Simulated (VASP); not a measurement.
Computed with r2SCAN+rVV10, VASP's PBE PAW potentials (set 64) (plane waves; VASP).

The input files of a VASP run:

**KPOINTS**
```
Automatic
0
gamma
  8 8 8
```

**INCAR**
```
# general
SYSTEM   = ZnS
PREC     = Accurate
ENCUT    = 520   # plane-wave cut-off (eV)
LREAL    = .FALSE.   # projection in real space or not
LASPH    = .TRUE.   # aspherical one-centre terms

# electronic loop
EDIFF    = 1E-6   # SCF stop (eV)
NELM     = 100   # most electronic steps
ALGO     = Normal
LMAXMIX  = 4
LMIXTAU  = .TRUE.

# smearing
ISMEAR   = 0   # Gaussian
SIGMA    = 0.05

# functional
METAGGA  = R2SCAN
LUSE_VDW = .TRUE.
BPARAM   = 11.95
CPARAM   = 0.0093

# ions
IBRION   = 2   # conjugate gradients
NSW      = 60
ISIF     = 3   # ions, shape and volume
EDIFFG   = -0.01   # ionic stop

# output
LWAVE    = .FALSE.
LCHARG   = .FALSE.
```

### POSCAR
```
ZnS
1
    0.0000000000     2.6842545546     2.6842545546
    2.6842545546     0.0000000000     2.6842545546
    2.6842545546     2.6842545546     0.0000000000
Zn S
1 1
Direct
  0.0000000000   0.0000000000   0.0000000000
  0.2500000000   0.2500000000   0.2500000000
```

POTCAR, in this order: Zn S (PBE.64 set). Program: vasp_std.

Q: What does the run give for the energy per atom (σ→0) and band gap (on the k-mesh)?

A: 
```yaml
energy per atom (σ→0): -9.180 eV/atom
band gap (on the k-mesh): 2.72 eV
```

### OSZICAR
```
...
DAV:   2    -0.183597403238E+02    0.25324E-04   -0.51484E-05   899   0.237E-01    0.121E-02
DAV:   3    -0.183597398804E+02    0.44349E-06   -0.14369E-06   535   0.135E-02
   4 F= -.18359740E+02 E0= -.18359740E+02  d E =-.277083E-05
       N       E                     dE             d eps       ncg     rms          rms(c)
DAV:   1    -0.183597513327E+02   -0.11009E-04   -0.69860E-05   894   0.207E-01    0.169E-02
DAV:   2    -0.183597414320E+02    0.99008E-05   -0.15208E-05   889   0.134E-01    0.712E-03
DAV:   3    -0.183597418750E+02   -0.44302E-06   -0.46967E-07   387   0.881E-03
   5 F= -.18359742E+02 E0= -.18359742E+02  d E =-.476545E-05
```

The compound is ZnS in the zinc blende structure. This run relaxes it. Symmetry was kept, so distortions that lower it aren't found. The start is the result of an earlier pass.
